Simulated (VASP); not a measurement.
Output of a VASP run:

**OSZICAR**
```
       N       E                     dE             d eps       ncg     rms          rms(c)
DAV:   1     0.119909187126E+03    0.11991E+03   -0.13788E+04  3432   0.134E+03
DAV:   2    -0.245828893376E+01   -0.12237E+03   -0.12094E+03  3610   0.281E+02
DAV:   3    -0.446481668863E+01   -0.20065E+01   -0.19867E+01  4046   0.322E+01
DAV:   4    -0.447671270344E+01   -0.11896E-01   -0.11891E-01  3773   0.249E+00
DAV:   5    -0.447685551006E+01   -0.14281E-03   -0.14280E-03  3874   0.287E-01    0.237E+00
DAV:   6    -0.444061815716E+01    0.36237E-01   -0.72826E-02  3617   0.222E+00    0.170E+00
DAV:   7    -0.443459240374E+01    0.60258E-02   -0.30051E-02  3591   0.142E+00    0.650E-01
DAV:   8    -0.443424116393E+01    0.35124E-03   -0.19327E-03  3565   0.361E-01    0.334E-02
DAV:   9    -0.443424801117E+01   -0.68472E-05   -0.16239E-05  4032   0.359E-02    0.122E-02
DAV:  10    -0.443425404021E+01   -0.60290E-05   -0.56910E-06  3586   0.214E-02    0.131E-03
DAV:  11    -0.443425415784E+01   -0.11764E-06   -0.16955E-07  2920   0.283E-03    0.553E-04
DAV:  12    -0.443425419838E+01   -0.40533E-07   -0.26945E-08  1907   0.141E-03
   1 F= -.44342542E+01 E0= -.44344164E+01  d E =0.486603E-03
```

**OUTCAR**
```
------------------------ aborting loop because EDIFF is reached ----------------------------------------
  FORCE on cell =-STRESS in cart. coord.  units (eV):
  Direction    XX          YY          ZZ          XY          YZ          ZX
  --------------------------------------------------------------------------------------
  Total        0.1263688      0.1263688      0.1225118      0.0000000      0.0000000      0.0000000
  in kB        3.2288171      3.2288173      3.1302682      0.0000000      0.0000000      0.0000000
  external PRESSURE =       3.1959675 kB  Pullay stress =       0.0000000 kB
  volume of cell :       62.71
      direct lattice vectors                 reciprocal lattice vectors
     1.791670381 -3.103264244  0.000000000     0.279069189 -0.161120665  0.000000000
     1.791670381  3.103264244  0.000000000     0.279069189  0.161120665  0.000000000
     0.000000000  0.000000000  5.638973343     0.000000000  0.000000000  0.177337245
 POSITION                                       TOTAL-FORCE (eV/Angst)
 -----------------------------------------------------------------------------------
      1.79167      1.03442      1.25974         0.000000     -0.000000      0.392669
      1.79167     -1.03442      4.22923        -0.000000      0.000000     -0.392669
 -----------------------------------------------------------------------------------
    total drift:                                0.000000      0.000323      0.000013
  FREE ENERGIE OF THE ION-ELECTRON SYSTEM (eV)
  ---------------------------------------------------
  free  energy   TOTEN  =        -4.4342541984 eV

  energy  without entropy=       -4.4347408011  energy(sigma->0) =       -4.43441640
```
(Selected blocks of OUTCAR.)

### POSCAR
```
Tl
1
    1.7916703809    -3.1032642442    -0.0000000000
    1.7916703809     3.1032642442     0.0000000000
    0.0000000000    -0.0000000000     5.6389733428
Tl
2
Direct
  0.3333330000   0.6666670000   0.2233994132
  0.6666670000   0.3333330000   0.7500000000
```

Question: Write an INCAR and KPOINTS that could have produced this output.

Answer: This is not unique; one that fits is the input of the run itself, PBE GGA, plane waves, VASP's PBE PAW potentials (set 64).

File KPOINTS:
```
K-points
0
G
 12 12 6
0 0 0
```

### INCAR
```
SYSTEM = Tl
PREC = Accurate
ENCUT = 480
EDIFF = 1E-7
NELM = 100
ALGO = Normal
LREAL = .FALSE.
LASPH = .TRUE.
ISMEAR = 1
SIGMA = 0.1
GGA = PE
LMAXMIX = 4
LWAVE = .FALSE.
LCHARG = .FALSE.
ISIF = 2
```

POTCAR, in this order: Tl_d (PBE.64 set). Program: vasp_std.

The compound is Tl in the hcp structure. This cell was strained or had an atom moved on purpose.
